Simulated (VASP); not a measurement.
Here is the system:

```
CELL_PARAMETERS angstrom
      3.83695    -4.60143     0.00000
      3.83695     4.60143     0.00000
      0.00000     0.00000     3.49635
ATOMIC_POSITIONS crystal
  Fe 0.50000 0.50000 0.50000
  Cl 0.73274 0.26726 0.50000
  Cl 0.26726 0.73274 0.50000
  Cl 0.28356 0.28356 0.00000
  Cl 0.71644 0.71644 0.00000
```

The numbers are results of PBEsol GGA, VASP's PBE PAW potentials (set 64) (plane waves; VASP), not measurements. Settings: 300 eV cut-off, 3×3×5 Γ-centred mesh, Fermi-Dirac smearing of 0.050 eV, potentials Fe Cl.

At this cut-off the stress carries a Pulay error, which pulls relaxed volumes low. Energy and stress use the plane-wave basis of the starting cell. The run has a spin-polarised start. Other spin orders were not tried in this run.

**Question.** The ions, cell shape and volume are relaxed. Give the cell that the relaxation ends in.

**Answer.** 
```
CELL_PARAMETERS angstrom
      3.75834    -4.54993     0.00000
      3.75834     4.54993     0.00000
      0.00000     0.00000     3.36582
ATOMIC_POSITIONS crystal
  Fe 0.50000 0.50000 0.50000
  Cl 0.73427 0.26573 0.50000
  Cl 0.26573 0.73427 0.50000
  Cl 0.28264 0.28264 0.00000
  Cl 0.71736 0.71736 0.00000
```
Space group Cmmm (65), at a tolerance of 0.03 Å. The cell ends with 3.49 μB, on the sites 2.75 0.17 0.17 0.08 0.08 μB.

**Question.** How do energy and volume change from the first to the last step?

**Answer.** The energy (σ→0) changes by -12.9 meV/atom and the volume by -6.8 %, in 19 ionic steps.

The structure comes from a computed database's FeCl4 entry; how it stands against other phases isn't given here. This run relaxes it. Symmetry was kept, so distortions that lower it aren't found. The k-mesh is coarse (spacing up to 0.37 per Å, 2π included), so the numbers may not be converged in it. The run is one of a series of settings (EDIFFG = -0.01, IBRION = 2, ISIF = 3, NSW = 50 against the base run), some of them coarse on purpose.
